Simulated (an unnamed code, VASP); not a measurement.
# Two plane-wave programs on WSeS

```
S W Se
1.0
     3.14900    0.00000    0.00000
    -1.57450    2.72711    0.00000
     0.00000    0.00000   24.52000
S W Se
1 1 1
Direct
  0.00000 0.00000 0.55298
  0.33333 0.66667 0.61605
  0.00000 0.00000 0.68643
```

Alike in both runs: task single point; functional PBEsol; dispersion D3(BJ); k mesh 12 × 12 × 1; occupations gaussian, width 0.04 eV; no spin polarisation.

|  | VASP | unnamed code |
| --- | --- | --- |
| version | VASP 6.6.1 | unnamed code |
| potentials or method | VASP PAW PBE potentials, release 64 (S, W_sv, Se) | scalar-relativistic, plane waves, PAW |
| plane-wave cutoff (eV) | 520 | 420 |
| valence electrons in the cell | 26 | 36 |

```tsv
	VASP	unnamed code	unnamed code less VASP
gap on the k mesh at the Fermi level (eV)	1.75	1.75	-0.001
least direct gap on the mesh (eV)	2.09	2.09	-0.001
rms of the force components (eV/Å)	0.057	0.052	-0.0049
```

Atom by atom the forces differ by 0.027 eV/Å (rms over components). The two sets of potentials don't hold the same shells in valence.

Caveats: the PAW data sets were made with another functional, which shifts forces and pressure a little (VASP); spin-orbit coupling is left out, which moves the levels of the heavy elements. PBEsol gaps usually lie below the measured ones, often by a third to a half.

Time and hardware:

|  | VASP | unnamed code |
| --- | --- | --- |
| wall time | not given | 6.1 s |
| run on | 1 core | 2 threads |
| processor | Intel Xeon Platinum 8488C (Sapphire Rapids) | Arm Neoverse V2 |
| launch command | `mpirun -np 1 vasp_std > vasp.out` | `dft run input.yaml --threads 2 --pin off --max-ram 5120MiB --backend cpu --events-out ev --progress --plain --runs-dir out` |

Each time is that of a single run on a shared host, so it is rough. A run may also have computed things that aren't shown. The unnamed code was a development build. These times show the scale of the cost.
